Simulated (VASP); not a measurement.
ZrReF:

```xyz
3
Lattice="3.5302 0.0000 0.0000 -1.7651 3.0572 0.0000 0.0000 0.0000 3.8774" Properties=species:S:1:pos:R:3 pbc="T T T"
Zr    1.7651    1.0191    1.9387
Re    0.0000    0.0000    0.0000
F     0.0000    2.0381    0.0000
```

The cell was built by a generator and needn't be a form met in nature.

| Property | Result |
| --- | --- |
| Program | VASP 6.6.1 |
| Task | relaxation of cell and atoms |
| Functional | PBE |
| Potentials or basis | VASP PAW PBE potentials, release 64 (Zr_sv, Re, F) |
| Cutoff | 600 eV |
| k mesh | 9 × 9 × 7 |
| Occupations | gaussian, width 0.05 eV |
| Spin | no spin polarisation |

At the start: pressure 36.8 GPa; volume 13.95 Å³/atom.

Problem. Where does the relaxation end?

Solution. Over 21 steps the energy falls by 787.4 meV/atom and the volume is 15.50 Å³/atom (+11.1 %); space group P-6m2 (No. 187, to 0.05 Å).

Step by step:
| step | energy change (eV) | largest force (eV/Å) | pressure (GPa) | volume (Å³) |
| --- | --- | --- | --- | --- |
| 1 | 0.0000 | 0.0000 | 36.85 | 41.85 |
| 2 | 0.2390 | 0.0000 | -21.51 | 64.35 |
| 3 | -0.8745 | 0.0000 | -2.60 | 50.88 |
| 4 | -0.8766 | 0.0000 | -1.58 | 50.50 |
| 5 | -0.8767 | 0.0000 | -1.09 | 50.32 |
| 6 | -1.0377 | 0.0000 | -1.48 | 50.10 |
| 7 | -1.6834 | 0.0000 | -2.87 | 48.78 |
| 8 | -2.0694 | 0.0000 | 16.56 | 42.89 |
| 9 | -2.0848 | 0.0000 | 0.41 | 46.88 |
| 10 | -2.3226 | 0.0000 | 5.30 | 45.08 |
| 11 | -2.2762 | 0.0000 | 9.85 | 44.04 |
| 12 | -2.2960 | 0.0000 | 3.39 | 45.55 |
| 13 | -2.3090 | 0.0000 | 5.36 | 45.03 |
| 14 | -2.3355 | 0.0000 | 2.64 | 45.67 |
| 15 | -2.3439 | 0.0000 | 1.15 | 46.11 |
| 16 | -2.3515 | 0.0000 | -1.74 | 46.97 |
| 17 | -2.3579 | 0.0000 | -1.14 | 46.81 |
| 18 | -2.3546 | 0.0000 | 0.75 | 46.28 |
| 19 | -2.3621 | 0.0000 | -0.38 | 46.60 |
| 20 | -2.3621 | 0.0000 | -0.36 | 46.59 |
| 21 | -2.3622 | 0.0000 | -0.03 | 46.50 |

Final structure:
```
CELL_PARAMETERS angstrom
4.42130 0.00000 0.00000
-2.21065 3.82896 0.00000
0.00000 0.00000 2.74651
ATOMIC_POSITIONS crystal
Zr 0.66667 0.33333 0.50000
Re 0.00000 0.00000 0.00000
F 0.33333 0.66667 0.00000
```

The PBE cell relaxation behind this (3 atoms in its input) took 8.1 min (wall time) on one MPI rank of Intel Xeon 6975P-C (Granite Rapids). Launch command: `mpirun -np 1 vasp_std > vasp.out`. The host was shared with other jobs.
